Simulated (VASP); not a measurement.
All values below come from HSE06 screened hybrid, VASP's PBE PAW potentials (set 64) (plane waves; VASP 6.6.1).

VASP input:

INCAR:
```
SYSTEM = CuGa31As32
PREC = Normal
ENCUT = 400
EDIFF = 1E-5
NELM = 50
ALGO = Normal
LREAL = Auto
LASPH = .TRUE.
ISMEAR = 0
SIGMA = 0.05
GGA = PE
LMAXMIX = 4
LWAVE = .FALSE.
LCHARG = .FALSE.
NELMIN = 4
ISYM = 0
NELECT = 263.0
ISPIN = 2
NUPDOWN = 1
MAGMOM = 64*0.0156
LORBIT = 10
HFSCREEN = 0.2
AEXX = 0.25
LHFCALC = .TRUE.
PRECFOCK = Fast
ISIF = 0
```

### POSCAR
```
CuGa31As32
1
   11.5222104212     0.0000000000     0.0000000000
    0.0000000000    11.5222104212     0.0000000000
    0.0000000000     0.0000000000    11.5222104212
Ga As Cu
31 32 1
Direct
  0.5000573510   0.0001785865   0.0001776317
  0.7499007027   0.2499520628   0.9999763672
  0.7498351667   0.9997082315   0.2502603362
  0.0000150223   0.9999697137   0.9999788535
  0.2503374037   0.2501864128   0.0004956770
  0.4999875709   0.5000273300   0.0001743289
  0.7498278439   0.7498673357   0.0002758697
  0.2503645793   0.0006288374   0.2503570668
  0.5020937441   0.2525587290   0.2525386399
  0.7478896657   0.4981549429   0.2522402391
  0.5000107419   0.0001149865   0.4999843720
  0.7478648317   0.2523401104   0.4981705022
  0.7497670548   0.0003722744   0.7497331797
  0.9999316278   0.4999452258   0.0002764790
  0.2500605749   0.7499970128   0.9999490212
  0.0004304856   0.2502234003   0.2502608328
  0.2523614339   0.5019866205   0.2522969520
  0.4981396580   0.7477804277   0.2522708231
  0.9999010209   0.0000319979   0.5000048075
  0.2522767358   0.2524005035   0.5020730046
  0.7475704377   0.7476063513   0.5020795847
  0.2501788598   0.9997730441   0.7498187618
  0.4981457019   0.2522265882   0.7480337427
  0.7480423308   0.5016464889   0.7481592896
  0.9997043749   0.7498985204   0.2502496452
  0.0000664484   0.5000745465   0.4999536316
  0.2521952642   0.7478782520   0.4981321928
  0.9998561433   0.2500237623   0.7498354847
  0.2516591496   0.4983416725   0.7484945436
  0.5017335161   0.7479315558   0.7481152042
  0.0002003350   0.7499685654   0.7497628891
  0.6251779094   0.1251959269   0.1254067143
  0.8748583330   0.3747471050   0.1253009458
  0.8748454573   0.1252205986   0.3748369342
  0.1249928162   0.1249864761   0.1250137723
  0.3752647845   0.3752213107   0.1257710367
  0.6248261132   0.6248394031   0.1256940558
  0.8750292946   0.8750866217   0.1249943051
  0.3753112681   0.1259127199   0.3753447097
  0.6203945856   0.3801235660   0.3800466666
  0.8743538323   0.6248865898   0.3752556305
  0.6247484286   0.1257613026   0.6247820645
  0.8745396831   0.3751580879   0.6248774513
  0.8750492699   0.1249208003   0.8750580125
  0.1251264988   0.6251988324   0.1252943246
  0.3748402510   0.8749921392   0.1253180820
  0.1257406527   0.3752484173   0.3752455033
  0.3795867868   0.6204858584   0.3796944123
  0.6248056484   0.8743358759   0.3752994064
  0.1251847919   0.1251066221   0.6251818998
  0.3789937813   0.3797762504   0.6214319502
  0.6205680837   0.6203681737   0.6212261710
  0.8747468827   0.8749047059   0.6252032712
  0.3747995487   0.1251296699   0.8749571104
  0.6248631519   0.3750452497   0.8746627245
  0.8749712031   0.6252305140   0.8749749655
  0.1251856557   0.8750086837   0.3748537600
  0.1255758424   0.6249169605   0.6248392524
  0.3752201087   0.8744288557   0.6248289954
  0.1249678319   0.3746885712   0.8752045020
  0.3750810398   0.6249650484   0.8746659974
  0.6252031154   0.8750311231   0.8749555734
  0.1249521883   0.8750956755   0.8750355772
  0.4996363836   0.5000951748   0.5009042672
```

### KPOINTS
```
Automatic
0
Gamma
  1 1 1
0 0 0
```

POTCAR, in this order: Ga As Cu (PBE.64 set). Program: vasp_gam. Read from the step before: WAVECAR.

The run wrote:

File OUTCAR:
```
 ion  position               nearest neighbor table
   1  0.500  0.000  0.000-  32 2.50  54 2.50  62 2.50  46 2.50
   2  0.750  0.250  1.000-  32 2.49  33 2.50  44 2.50  55 2.50
   3  0.750  1.000  0.250-  32 2.49  38 2.50  34 2.50  49 2.50
   4  0.000  1.000  1.000-  63 2.49  44 2.49  38 2.49  35 2.49
   5  0.250  0.250  0.000-  54 2.50  35 2.50  60 2.50  36 2.50
   6  0.500  0.500  0.000-  36 2.50  37 2.50  61 2.50  55 2.50
   7  0.750  0.750  0.000-  56 2.50  62 2.50  38 2.50  37 2.50
   8  0.250  0.001  0.250-  35 2.50  46 2.50  39 2.50  57 2.50
   9  0.502  0.253  0.253-  40 2.49  39 2.50  36 2.50  32 2.51
  10  0.748  0.498  0.252-  40 2.49  41 2.50  37 2.50  33 2.51
  11  0.500  0.000  0.500-  39 2.50  42 2.50  49 2.50  59 2.50
  12  0.748  0.252  0.498-  40 2.49  43 2.50  42 2.50  34 2.51
  13  0.750  0.000  0.750-  53 2.49  62 2.50  44 2.50  42 2.50
  14  1.000  0.500  0.000-  33 2.50  60 2.50  45 2.50  56 2.50
  15  0.250  0.750  1.000-  45 2.50  63 2.50  46 2.50  61 2.50
  16  0.000  0.250  0.250-  35 2.49  33 2.50  34 2.50  47 2.50
  17  0.252  0.502  0.252-  48 2.48  36 2.50  47 2.50  45 2.51
  18  0.498  0.748  0.252-  48 2.48  37 2.50  49 2.50  46 2.51
  19  1.000  0.000  0.500-  34 2.50  57 2.50  53 2.50  50 2.50
  20  0.252  0.252  0.502-  51 2.49  47 2.50  39 2.50  50 2.51
  21  0.748  0.748  0.502-  52 2.49  49 2.50  41 2.50  53 2.51
  22  0.250  1.000  0.750-  50 2.49  54 2.50  63 2.50  59 2.50
  23  0.498  0.252  0.748-  51 2.48  55 2.50  42 2.50  54 2.51
  24  0.748  0.502  0.748-  52 2.48  43 2.50  55 2.50  56 2.51
...
```

**OSZICAR**
```
       N       E                     dE             d eps       ncg     rms          rms(c)
DAV:   1    -0.312388583723E+03   -0.31239E+03   -0.22037E+01   864   0.232E+01    0.137E+01
DAV:   2    -0.312419544899E+03   -0.30961E-01   -0.24010E+00   964   0.146E+01    0.917E+00
DAV:   3    -0.312378794196E+03    0.40751E-01   -0.49524E-01   928   0.792E+00    0.544E+00
DAV:   4    -0.312385331830E+03   -0.65376E-02   -0.16355E-01  1040   0.303E+00    0.314E+00
DAV:   5    -0.312417869076E+03   -0.32537E-01   -0.64004E-02   976   0.116E+00    0.180E+00
DAV:   6    -0.312433251236E+03   -0.15382E-01   -0.61790E-02  1000   0.106E+00    0.101E+00
DAV:   7    -0.312452586914E+03   -0.19336E-01   -0.95640E-02   952   0.571E-01    0.582E-01
DAV:   8    -0.312477258061E+03   -0.24671E-01   -0.12462E-01   928   0.621E-01    0.398E-01
DAV:   9    -0.312497283192E+03   -0.20025E-01   -0.95082E-02   928   0.573E-01    0.362E-01
DAV:  10    -0.312505850288E+03   -0.85671E-02   -0.46423E-02   928   0.388E-01    0.317E-01
DAV:  11    -0.312507523255E+03   -0.16730E-02   -0.17150E-02   920   0.281E-01    0.240E-01
DAV:  12    -0.312507323745E+03    0.19951E-03   -0.51754E-03   976   0.173E-01    0.181E-01
DAV:  13    -0.312507031790E+03    0.29196E-03   -0.16776E-03   928   0.116E-01    0.117E-01
DAV:  14    -0.312506979455E+03    0.52335E-04   -0.10082E-03   936   0.796E-02    0.724E-02
DAV:  15    -0.312507064252E+03   -0.84797E-04   -0.77049E-04   912   0.590E-02    0.415E-02
DAV:  16    -0.312507177106E+03   -0.11285E-03   -0.59417E-04   840   0.463E-02    0.235E-02
DAV:  17    -0.312507274876E+03   -0.97770E-04   -0.45275E-04   800   0.386E-02    0.157E-02
DAV:  18    -0.312507351387E+03   -0.76511E-04   -0.34919E-04   760   0.333E-02    0.126E-02
DAV:  19    -0.312507411434E+03   -0.60047E-04   -0.27798E-04   696   0.299E-02    0.111E-02
DAV:  20    -0.312507459649E+03   -0.48214E-04   -0.22265E-04   600   0.272E-02    0.963E-03
DAV:  21    -0.312507499072E+03   -0.39423E-04   -0.18535E-04   632   0.248E-02    0.864E-03
DAV:  22    -0.312507531484E+03   -0.32413E-04   -0.14986E-04   504   0.231E-02    0.747E-03
DAV:  23    -0.312507558232E+03   -0.26747E-04   -0.12682E-04   552   0.209E-02    0.691E-03
DAV:  24    -0.312507580526E+03   -0.22294E-04   -0.10515E-04   472   0.190E-02    0.604E-03
DAV:  25    -0.312507598606E+03   -0.18080E-04   -0.84547E-05   424   0.176E-02    0.544E-03
DAV:  26    -0.312507613837E+03   -0.15231E-04   -0.74940E-05   472   0.157E-02    0.513E-03
DAV:  27    -0.312507626544E+03   -0.12707E-04   -0.61200E-05   440   0.155E-02    0.452E-03
DAV:  28    -0.312507636844E+03   -0.10300E-04   -0.49338E-05   392   0.147E-02    0.414E-03
DAV:  29    -0.312507645337E+03   -0.84934E-05   -0.41539E-05   376   0.136E-02
   1 F= -.31250765E+03 E0= -.31250764E+03  d E =-.895997E-06  mag=     1.0000
```

File OUTCAR:
```
------------------------ aborting loop because EDIFF is reached ----------------------------------------
  volume of cell :     1529.70
      direct lattice vectors                 reciprocal lattice vectors
    11.522210421  0.000000000  0.000000000     0.086788903  0.000000000  0.000000000
     0.000000000 11.522210421  0.000000000     0.000000000  0.086788903  0.000000000
     0.000000000  0.000000000 11.522210421     0.000000000  0.000000000  0.086788903
  FREE ENERGIE OF THE ION-ELECTRON SYSTEM (eV)
  ---------------------------------------------------
  free  energy   TOTEN  =      -312.5076453373 eV

  energy  without entropy=     -312.5076444413  energy(sigma->0) =     -312.50764489

  exchange ACFDT corr.  =         0.00000000  see jH, gK, PRB 81, 115126

 total charge

# of ion       s       p       d       tot
------------------------------------------
    1        1.088   1.169   0.131   2.388
    2        1.083   1.177   0.133   2.393
    3        1.083   1.177   0.133   2.392
    4        1.083   1.180   0.133   2.396
    5        1.083   1.177   0.133   2.393
    6        1.082   1.179   0.133   2.394
    7        1.083   1.176   0.132   2.392
    8        1.083   1.176   0.133   2.392
    9        1.087   1.165   0.130   2.381
   10        1.087   1.167   0.130   2.383
   11        1.082   1.179   0.133   2.394
   12        1.087   1.165   0.130   2.382
   13        1.083   1.177   0.133   2.392
   14        1.088   1.170   0.131   2.389
   15        1.083   1.177   0.133   2.392
   16        1.083   1.177   0.133   2.393
   17        1.087   1.166   0.130   2.383
   18        1.087   1.167   0.130   2.383
   19        1.088   1.169   0.131   2.388
   20        1.087   1.165   0.130   2.382
   21        1.087   1.165   0.130   2.382
   22        1.083   1.177   0.133   2.392
   23        1.087   1.166   0.130   2.383
   24        1.087   1.166   0.130   2.383
   25        1.083   1.176   0.133   2.392
   26        1.082   1.179   0.133   2.394
   27        1.087   1.166   0.130   2.382
   28        1.083   1.177   0.133   2.392
   29        1.087   1.168   0.130   2.385
   30        1.087   1.166   0.130   2.383
   31        1.083   1.177   0.133   2.392
   32        1.215   1.602   0.025   2.843
   33        1.215   1.603   0.025   2.843
   34        1.215   1.602   0.025   2.842
   35        1.213   1.610   0.025   2.848
   36        1.212   1.610   0.025   2.846
   37        1.212   1.609   0.025   2.846
   38        1.213   1.610   0.025   2.848
   39        1.212   1.610   0.025   2.846
   40        1.226   1.571   0.030   2.827
   41        1.212   1.609   0.025   2.846
   42        1.212   1.609   0.025   2.846
   43        1.212   1.609   0.025   2.846
   44        1.213   1.610   0.025   2.848
   45        1.215   1.602   0.025   2.842
   46        1.215   1.602   0.025   2.842
   47        1.212   1.609   0.025   2.846
   48        1.225   1.572   0.030   2.828
   49        1.212   1.609   0.025   2.846
   50        1.215   1.603   0.025   2.843
   51        1.225   1.575   0.030   2.830
   52        1.225   1.572   0.030   2.828
   53        1.215   1.603   0.025   2.843
   54        1.215   1.603   0.025   2.843
   55        1.212   1.609   0.025   2.846
   56        1.215   1.602   0.025   2.842
   57        1.215   1.602   0.025   2.842
   58        1.211   1.609   0.025   2.846
   59        1.212   1.609   0.025   2.846
   60        1.215   1.603   0.025   2.843
   61        1.211   1.609   0.025   2.846
   62        1.215   1.602   0.025   2.842
   63        1.213   1.610   0.025   2.848
   64        0.399   0.374   9.246  10.020
--------------------------------------------------
tot         72.900  87.980  14.148 175.029

 magnetization (x)

# of ion       s       p       d       tot
------------------------------------------
    1       -0.001   0.004   0.002   0.005
    2       -0.001   0.001   0.002   0.002
    3       -0.001  -0.003   0.002  -0.003
    4       -0.001   0.001   0.001   0.002
    5       -0.000   0.004   0.001   0.004
    6       -0.001  -0.000   0.001   0.000
    7       -0.001  -0.003   0.002  -0.003
    8       -0.001   0.002   0.002   0.002
    9       -0.002   0.010   0.005   0.013
   10       -0.002  -0.012   0.002  -0.013
   11       -0.001  -0.000   0.001   0.000
   12       -0.002   0.010   0.005   0.013
   13       -0.001   0.001   0.002   0.002
   14       -0.001   0.003   0.002   0.004
   15       -0.001   0.001   0.002   0.002
   16       -0.001   0.002   0.002   0.002
   17       -0.002   0.010   0.005   0.013
   18       -0.002  -0.012   0.002  -0.013
   19       -0.001   0.004   0.002   0.005
   20        0.001   0.005  -0.000   0.006
   21       -0.002  -0.012   0.002  -0.012
...
```
(Selected blocks of OUTCAR.)

**OUTCAR**
```
 val. band max:        1.9612345674   @ k =   0.0000   0.0000   0.0000

 cond. band min:       2.2741952954   @ k =   0.0000   0.0000   0.0000


 Fermi energy:         2.1098329358

 spin component 1

 k-point     1 :       0.0000    0.0000    0.0000
  band No.  band energies     occupation
      1     -11.6389      1.00000
      2     -10.7636      1.00000
      3     -10.7629      1.00000
      4     -10.7582      1.00000
      5     -10.7565      1.00000
      6     -10.7413      1.00000
      7     -10.6972      1.00000
      8     -10.1055      1.00000
      9     -10.1031      1.00000
     10     -10.0932      1.00000
     11     -10.0919      1.00000
     12     -10.0885      1.00000
     13     -10.0873      1.00000
     14     -10.0849      1.00000
     15     -10.0824      1.00000
     16     -10.0794      1.00000
     17     -10.0712      1.00000
     18     -10.0705      1.00000
     19     -10.0624      1.00000
     20      -9.9750      1.00000
     21      -9.9727      1.00000
     22      -9.9464      1.00000
     23      -9.7926      1.00000
     24      -9.2764      1.00000
     25      -9.2760      1.00000
     26      -9.2753      1.00000
     27      -9.2218      1.00000
     28      -9.2090      1.00000
     29      -9.2073      1.00000
     30      -9.2038      1.00000
     31      -9.2010      1.00000
     32      -9.1453      1.00000
     33      -5.2447      1.00000
     34      -5.2435      1.00000
     35      -5.2343      1.00000
     36      -5.0434      1.00000
     37      -5.0429      1.00000
     38      -5.0419      1.00000
     39      -5.0326      1.00000
     40      -5.0320      1.00000
     41      -4.9962      1.00000
     42      -4.9920      1.00000
     43      -4.9915      1.00000
     44      -4.9664      1.00000
     45      -4.6791      1.00000
     46      -4.0796      1.00000
     47      -4.0782      1.00000
     48      -4.0345      1.00000
     49      -4.0316      1.00000
...
```

The cell is charged, with a uniform compensating background. The supercell is sampled at Γ alone, which is coarse: total energies, pressure and levels can be off, energies of defects by several tenths of an eV.

The cell is a supercell with a defect, built from GaAs (zinc blende): Cu_Ga, charge +1. The cell's shape comes from a PBE relaxation. The total moment was held at 1 μB (NUPDOWN = 1), so this run doesn't show whether a state of higher spin, which the three holes of this charge state allow, lies lower.
